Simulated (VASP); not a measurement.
# LiIn3 (Pm-3m) in VASP: a series of runs

LiIn3 is run at these levels: PBEsol; tasks: single point.

Everything below comes from runs of VASP 6.6.1. Logs are shortened: lines on timing, memory, paths and dates and some standing lists are left out, and cuts for length are marked.

## Step 1: The cell of the first run

The structure is cubic, space group Pm-3m (No. 221). Conventional cell: a = 4.458 Å, b = 4.458 Å, c = 4.458 Å, α = 90.00°, β = 90.00°, γ = 90.00°. Within 4.1 Å of Li (site symmetry m-3m) lie 12 In at 3.15 Å. In (site symmetry 4/mmm) has 4 Li at 3.15 Å and 8 In at 3.15 Å within 4.1 Å.

## Step 2: Single point, PBEsol

The input, INCAR:

```
PREC = Accurate
ENCUT = 750
EDIFF = 1E-6
ISMEAR = 1
SIGMA = 0.05
LREAL = False
LASPH = True
NELM = 120
ALGO = Normal
ISIF = 2
LWAVE = False
LCHARG = False
GGA = PS
NBANDS = 29
GGA_COMPAT = False
```

The input, KPOINTS:

```
regular mesh
0
Gamma
  5 5 5
```

The input, POSCAR:

```
LiIn3
1.0
    4.4575792618      0.0000000000      0.0000000000
    0.0000000000      4.4575792618      0.0000000000
    0.0000000000      0.0000000000      4.4575792618
Li In
1 3
Direct
    0.0000000000      0.0000000000      0.0000000000
    0.0000000000      0.5000000000      0.5000000000
    0.5000000000      0.0000000000      0.5000000000
    0.5000000000      0.5000000000      0.0000000000
```

Potentials or basis: VASP PAW PBE potentials, release 64 (Li_sv, In_d).

The run is started by

```bash
cat potpaw_PBE.64/Li_sv/POTCAR potpaw_PBE.64/In_d/POTCAR > POTCAR
mpirun -np 1 vasp_std > vasp.out
```

OUTCAR:

```text
PREC = Accurate
   ENCUT = 750
   EDIFF = 1E-6
   ISMEAR = 1
   LREAL = False
   LASPH = True
   NELM = 120
   ISIF = 2
   GGA = PS

 ion  position               nearest neighbor table
   1  0.000  0.000  0.000-   2 3.15   3 3.15   4 3.15   2 3.15   3 3.15   2 3.15   4 3.15   2 3.15
                             3 3.15   4 3.15   3 3.15   4 3.15
   2  0.000  0.500  0.500-   1 3.15   3 3.15   4 3.15   1 3.15   4 3.15   1 3.15   3 3.15   1 3.15
                             3 3.15   4 3.15   4 3.15   3 3.15
   3  0.500  0.000  0.500-   1 3.15   2 3.15   4 3.15   1 3.15   4 3.15   2 3.15   4 3.15   4 3.15
                             1 3.15   2 3.15   1 3.15   2 3.15
   4  0.500  0.500  0.000-   1 3.15   2 3.15   3 3.15   2 3.15   3 3.15   1 3.15   3 3.15   3 3.15
                             1 3.15   2 3.15   2 3.15   1 3.15

  LATTYP: Found a simple cubic cell.
 ALAT       =     4.4575792618

  Lattice vectors:

 A1 = (   4.4575792618,   0.0000000000,   0.0000000000)
 A2 = (   0.0000000000,   4.4575792618,   0.0000000000)
 A3 = (   0.0000000000,   0.0000000000,   4.4575792618)

Analysis of symmetry for initial positions (statically):
=====================================================================
 Subroutine PRICEL returns:
 Original cell was already a primitive cell.

 Routine SETGRP: Setting up the symmetry group for a
 simple cubic supercell.

 Subroutine GETGRP returns: Found 48 space group operations
 (whereof 48 operations were pure point group operations)
 out of a pool of 48 trial point group operations.

The static configuration has the point symmetry O_h .

Analysis of symmetry for dynamics (positions and initial velocities):
=====================================================================
 Subroutine PRICEL returns:
 Original cell was already a primitive cell.

 Routine SETGRP: Setting up the symmetry group for a
 simple cubic supercell.

 Subroutine GETGRP returns: Found 48 space group operations
 (whereof 48 operations were pure point group operations)
 out of a pool of 48 trial point group operations.

The dynamic configuration has the point symmetry O_h .

 Subroutine INISYM returns: Found 48 space group operations
 (whereof 48 operations are pure point group operations),
 and found     1 'primitive' translations

----------------------------------------------------------------------------------------

                                     Primitive cell

  volume of cell :      88.5722

  direct lattice vectors                    reciprocal lattice vectors
     4.457579262  0.000000000  0.000000000     0.224337009  0.000000000  0.000000000
     0.000000000  4.457579262  0.000000000     0.000000000  0.224337009  0.000000000
     0.000000000  0.000000000  4.457579262     0.000000000  0.000000000  0.224337009

  length of vectors
     4.457579262  4.457579262  4.457579262     0.224337009  0.224337009  0.224337009

  position of ions in fractional coordinates (direct lattice)
     0.000000000  0.000000000  0.000000000
     0.000000000  0.500000000  0.500000000
     0.500000000  0.000000000  0.500000000
     0.500000000  0.500000000  0.000000000

  ion indices of the primitive-cell ions
   primitive index   ion index
                 1           1
                 2           2
                 3           3
                 4           4

----------------------------------------------------------------------------------------

 KPOINTS: regular mesh

Automatic generation of k-mesh.
 Grid dimensions read from file:
 generate k-points for:    5    5    5

 Generating k-lattice:

  Cartesian coordinates                     Fractional coordinates (reciprocal lattice)
     0.044867402  0.000000000  0.000000000     0.200000000  0.000000000  0.000000000
     0.000000000  0.044867402  0.000000000     0.000000000  0.200000000  0.000000000
     0.000000000  0.000000000  0.044867402     0.000000000  0.000000000  0.200000000

  Length of vectors
     0.044867402  0.044867402  0.044867402

  Shift w.r.t. Gamma in fractional coordinates (k-lattice)
     0.000000000  0.000000000  0.000000000

 Subroutine IBZKPT returns following result:
 ===========================================

 Found     10 irreducible k-points:

 Following reciprocal coordinates:
            Coordinates               Weight
  0.000000  0.000000  0.000000      1.000000
  0.200000  0.000000  0.000000      6.000000
  0.400000  0.000000  0.000000      6.000000
  0.200000  0.200000  0.000000     12.000000
  0.400000  0.200000  0.000000     24.000000
  0.400000  0.400000  0.000000     12.000000
  0.200000  0.200000  0.200000      8.000000
  0.400000  0.200000  0.200000     24.000000
  0.400000  0.400000  0.200000     24.000000
  0.400000  0.400000  0.400000      8.000000
   k-points           NKPTS =     10   k-points in BZ     NKDIM =     10   number of bands    NBANDS=     29
   number of dos      NEDOS =    301   number of ions     NIONS =      4
   total plane-waves  NPLWV =  64000
   dimension x,y,z NGX =    40 NGY =   40 NGZ =   40
   dimension x,y,z NGXF=    80 NGYF=   80 NGZF=   80
   ions per type =               1   3
   NGX,Y,Z   is equivalent  to a cutoff of  14.92, 14.92, 14.92 a.u.
   NGXF,Y,Z  is equivalent  to a cutoff of  29.84, 29.84, 29.84 a.u.
 SYSTEM =  unknown system
   PREC   = accura    normal or accurate (medium, high low for compatibility)
   ISTART =      0    job   : 0-new  1-cont  2-samecut
   ICHARG =      2    charge: 1-file 2-atom 10-const
   ISPIN  =      1    spin polarized calculation?
   LNONCOLLINEAR =      F non collinear calculations
   LSORBIT =      F    spin-orbit coupling
   LASPH  =      T    aspherical Exc in radial PAW
   ENCUT  =  750.0 eV  55.12 Ry    7.42 a.u.   9.95  9.95  9.95*2*pi/ulx,y,z
   NELM   =    120;   NELMIN=  2; NELMDL= -5     # of ELM steps
   EDIFF  = 0.1E-05   stopping-criterion for ELM
   LREAL  =      F    real-space projection
[... 7 lines left out ...]
   TEBEG  =    0.0;   TEEND  =   0.0 temperature during run
   PSTRESS=    0.0 pullay stress
   NELECT =      42.0000    total number of electrons
   NUPDOWN=      -1.0000    fix difference up-down
   EMIN   =  10.00;   EMAX   =-10.00  energy-range for DOS
   EFERMI =   0.00;   METHOD = LEGACY
   ISMEAR =     1;   SIGMA  =   0.05  broadening in eV -4-tet -1-fermi 0-gaus
   EFERMI_NEDOS =   21; number of points for ismear=-14 and -15
   IALGO  =     38    algorithm
   IMIX   =      4    mixing-type and parameters
     AMIX     =   0.40;   BMIX     =  1.00
     AMIX_MAG =   1.60;   BMIX_MAG =  1.00
  volume/ion in A,a.u.               =      22.14       149.43
  Fermi-wavevector in a.u.,A,eV,Ry     =   1.276612  2.412446 22.173927  1.629738
  Thomas-Fermi vector in A             =   2.409258
   LORBIT       =      0    0 simple, 1 ext, 2 COOP (PROOUT), +10 PAW based schemes
   GGA     = PS    functional components
   LHFCALC =     F    Hartree Fock is set to
   AEXX    =    0.0000 exact exchange contribution
   IVDW    =     0    specifies the selected vdW correction
   LEPSILON=     F    determine dielectric tensor
   LRPA    =     F    only Hartree local field effects (RPA)
 non-spin polarized calculation
 Methfessel and Paxton  Order N= 1 SIGMA  =   0.05
  energy-cutoff  :      750.00
  volume of cell :       88.57
 maximum number of plane-waves:      4154
 NGX is ok and might be reduce to    40
   NGX = 19   NGY = 19   NGZ = 19

 number of electron      42.0000017 magnetization

 Free energy of the ion-electron system (eV)
  ---------------------------------------------------
  ext. energy  EPLUGINS =         0.00000000
  ---------------------------------------------------
  free energy    TOTEN  =       -11.45644864 eV

  energy without entropy =      -11.45523893  energy(sigma->0) =      -11.45604541

 E-fermi :   7.0315     XC(G=0): -10.2009

 val. band max:        7.0120510358   @ k =   0.4000   0.2000   0.0000
 cond. band min:       7.0889067770   @ k =   0.2000   0.2000   0.0000
 fundamental gap:      0.0768557412
 Fermi energy:         7.0314693759

 k-point     1 :       0.0000    0.0000    0.0000
  band No.  band energies     occupation
      1     -39.2051      2.00000
      2      -7.8690      2.00000
      3      -7.8549      2.00000
      4      -7.8549      2.00000
      5      -7.8549      2.00000
      6      -7.6289      2.00000
[... 21 lines left out ...]
     28      12.6734      0.00000
     29      12.6734      0.00000

 k-point     2 :       0.2000    0.0000    0.0000
  band No.  band energies     occupation
      1     -39.2050      2.00000
      2      -7.8434      2.00000
      3      -7.8183      2.00000
      4      -7.7935      2.00000
      5      -7.7935      2.00000
      6      -7.6190      2.00000
[... 21 lines left out ...]
     28      12.8389      0.00000
     29      12.8389      0.00000

 k-point     3 :       0.4000    0.0000    0.0000
  band No.  band energies     occupation
      1     -39.2050      2.00000
      2      -7.8235      2.00000
      3      -7.7124      2.00000
      4      -7.6297      2.00000
      5      -7.6297      2.00000
      6      -7.5948      2.00000
[... 21 lines left out ...]
     28      13.8706      0.00000
     29      13.9800      0.00000

 k-point     4 :       0.2000    0.2000    0.0000
  band No.  band energies     occupation
      1     -39.2050      2.00000
      2      -7.8032      2.00000
      3      -7.7921      2.00000
      4      -7.7621      2.00000
      5      -7.7358      2.00000
      6      -7.5943      2.00000
[... 149 lines left out ...]
     28      12.9966      0.00000
     29      14.5647      0.00000

 k-point     9 :       0.4000    0.4000    0.2000
  band No.  band energies     occupation
      1     -39.2049      2.00000
      2      -7.7169      2.00000
      3      -7.6615      2.00000
      4      -7.6375      2.00000
      5      -7.6154      2.00000
      6      -7.5967      2.00000
[... 21 lines left out ...]
     28      14.8784      0.00000
     29      15.2212      0.00000

 k-point    10 :       0.4000    0.4000    0.4000
  band No.  band energies     occupation
      1     -39.2049      2.00000
      2      -7.7317      2.00000
      3      -7.6845      2.00000
      4      -7.6845      2.00000
      5      -7.6513      2.00000
      6      -7.6172      2.00000
[... 21 lines left out ...]
     28      16.3642      0.00000
     29      16.3987      0.00000

------------------------ aborting loop because EDIFF is reached ----------------------------------------

  FORCE on cell =-STRESS in cart. coord.  units (eV):
  Direction    XX          YY          ZZ          XY          YZ          ZX
  --------------------------------------------------------------------------------------
  -------------------------------------------------------------------------------------
  Total       -0.0145396     -0.0145396     -0.0145396      0.0000000      0.0000000     -0.0000000
  in kB       -0.2630057     -0.2630057     -0.2630057      0.0000000      0.0000000     -0.0000000
  external PRESSURE =      -0.2630057 kB  Pullay stress =       0.0000000 kB

 VOLUME and BASIS-vectors are now :
 -----------------------------------------------------------------------------
  energy-cutoff  :      750.00
  volume of cell :       88.57
      direct lattice vectors                 reciprocal lattice vectors
     4.457579262  0.000000000  0.000000000     0.224337009  0.000000000  0.000000000
     0.000000000  4.457579262  0.000000000     0.000000000  0.224337009  0.000000000
     0.000000000  0.000000000  4.457579262     0.000000000  0.000000000  0.224337009

 POSITION                                       TOTAL-FORCE (eV/Angst)
 -----------------------------------------------------------------------------------
      0.00000      0.00000      0.00000         0.000000      0.000000      0.000000
      0.00000      2.22879      2.22879         0.000000      0.000000      0.000000
      2.22879      0.00000      2.22879         0.000000      0.000000      0.000000
      2.22879      2.22879      0.00000         0.000000      0.000000      0.000000
 -----------------------------------------------------------------------------------
    total drift:                               -0.000000     -0.000000     -0.000000

  FREE ENERGIE OF THE ION-ELECTRON SYSTEM (eV)
  ---------------------------------------------------
  free  energy   TOTEN  =       -11.4564486435 eV

  energy  without entropy=      -11.4552389309  energy(sigma->0) =      -11.45604541
```

It took 47 s on 1 thread of Intel Xeon 8481C, shared host; peak memory 0.25 GiB.

What came out:

- Free energy: -11.4564 eV
- Pressure: 0.0 GPa
- Band gap on the k mesh: zero (bands 21 and 22 overlap by 3.36 eV)

Caveat: the PAW data sets were made with another functional, which shifts forces and pressure a little; spin-orbit coupling is left out, which moves the levels of the heavy elements.

## Step 3: Single point, PBEsol

This run uses another cell than the first one, of 21.81 Å³/atom.

The input, INCAR:

```
  PREC = Accurate
  ENCUT = 750
  EDIFF = 1E-6
  ISMEAR = 1
  SIGMA = 0.05
  LREAL = F
  LASPH = T
  NELM = 120
  ALGO = Normal
  ISIF = 2
  LWAVE = F
  LCHARG = F
  GGA = PS
  NBANDS = 29
  GGA_COMPAT = F
```

The input, KPOINTS:

```
Automatic mesh
0
Gamma
  5 5 5
```

The input, POSCAR:

```
LiIn3
1.0
    4.4351789880      0.0000000000      0.0000000000
    0.0000000000      4.4351789880      0.0000000000
    0.0000000000      0.0000000000      4.4351789880
Li In
1 3
Direct
    0.0000000000      0.0000000000      0.0000000000
    0.0000000000      0.5000000000      0.5000000000
    0.5000000000      0.0000000000      0.5000000000
    0.5000000000      0.5000000000      0.0000000000
```

Potentials or basis: VASP PAW PBE potentials, release 64 (Li_sv, In_d).

The run is started by

```bash
cat potpaw_PBE.64/Li_sv/POTCAR potpaw_PBE.64/In_d/POTCAR > POTCAR
mpirun -np 1 vasp_std > vasp.out
```

It took 50 s on 1 thread of Intel Xeon (Emerald Rapids), shared host; peak memory 0.25 GiB.

The run converged. Its results:

- Free energy: -11.4534 eV
- Pressure: 0.7 GPa
- Band gap on the k mesh: zero (bands 21 and 22 overlap by 3.42 eV)

Levels at points of the mesh, in eV from the Fermi level:
```tsv
k point	band 18	band 19	band 20	band 21	band 22	band 23	band 24	band 25
(0.00, 0.00, 0.00)	-1.85	-1.85	-1.85	-1.40	-1.40	2.77	5.19	5.19
```

Caveat: the PAW data sets were made with another functional, which shifts forces and pressure a little; spin-orbit coupling is left out, which moves the levels of the heavy elements.

## Step 4: Single point, PBEsol

This run uses another cell than the first one, of 22.48 Å³/atom.

The input, INCAR:

```
SYSTEM = LiIn3
ALGO     = Normal         ! electronic algorithm
EDIFF    = 1E-6           ! SCF threshold, eV
ENCUT    = 750            ! plane-wave cutoff, eV
GGA      = PS             ! functional
GGA_COMPAT= .FALSE.      
ISIF     = 2              ! what is computed and relaxed
ISMEAR   = 1              ! smearing method
LASPH    = .TRUE.         ! aspherical terms in the spheres
LCHARG   = .TRUE.         ! write CHGCAR
LELF     = .TRUE.         ! ELF
LREAL    = .FALSE.        ! projectors in reciprocal space
LVHAR    = .TRUE.       
LWAVE    = .FALSE.        ! write WAVECAR
NBANDS   = 29             ! bands
NELM     = 120            ! most SCF steps
PREC     = Accurate       ! precision mode
SIGMA    = 0.05           ! smearing width, eV
```

The input, KPOINTS:

```
k-points
0
G
  5 5 5
  0 0 0
```

The input, POSCAR:

```
LiIn3
1.0
    4.4797566381      0.0000000000      0.0000000000
    0.0000000000      4.4797566381      0.0000000000
    0.0000000000      0.0000000000      4.4797566381
Li In
1 3
Direct
    0.0000000000      0.0000000000      0.0000000000
    0.0000000000      0.5000000000      0.5000000000
    0.5000000000      0.0000000000      0.5000000000
    0.5000000000      0.5000000000      0.0000000000
```

The run is started by

```bash
cat potpaw_PBE.64/Li_sv/POTCAR potpaw_PBE.64/In_d/POTCAR > POTCAR
mpirun -np 1 vasp_std > vasp.out
```

Wall time 39 s (1 thread of Intel Xeon (Emerald Rapids), shared host); peak memory 0.25 GiB.

It converged, with:

- Free energy: -11.4547 eV
- Pressure: -0.4 GPa
- Band gap on the k mesh: zero (bands 21 and 22 overlap by 3.30 eV)

Levels at points of the mesh, in eV from the Fermi level:
```tsv
k point	band 17	band 18	band 19	band 20	band 21	band 22	band 23	band 24	band 25	band 26
(0.00, 0.00, 0.00)	-9.42	-1.78	-1.78	-1.78	-1.49	-1.49	2.71	5.07	5.07	5.07
```

Caveat: the PAW data sets were made with another functional, which shifts forces and pressure a little; spin-orbit coupling is left out, which moves the levels of the heavy elements.

## Step 5: Summary

```tsv
cell	gap on the mesh (eV)	pressure (GPa)
a = 4.458 Å, 4 atoms	none	0.0
a = 4.435 Å, 4 atoms	none	0.7
a = 4.480 Å, 4 atoms	none	-0.4
```

Alike in all rows: task single point; level PBEsol; potentials or basis VASP PAW PBE potentials, release 64 (Li_sv, In_d); no spin polarisation; k mesh 5 × 5 × 5; cutoff (eV) 750; smearing methfessel-paxton 0.05 eV.

Caveats: the PAW data sets were made with another functional, which shifts forces and pressure a little; spin-orbit coupling is left out, which moves the levels of the heavy elements.

Total energies depend on the potentials used, so only differences within one code and one set of settings carry meaning.

The gap in the log of VASP goes by the Fermi energy; the results here count the filled bands.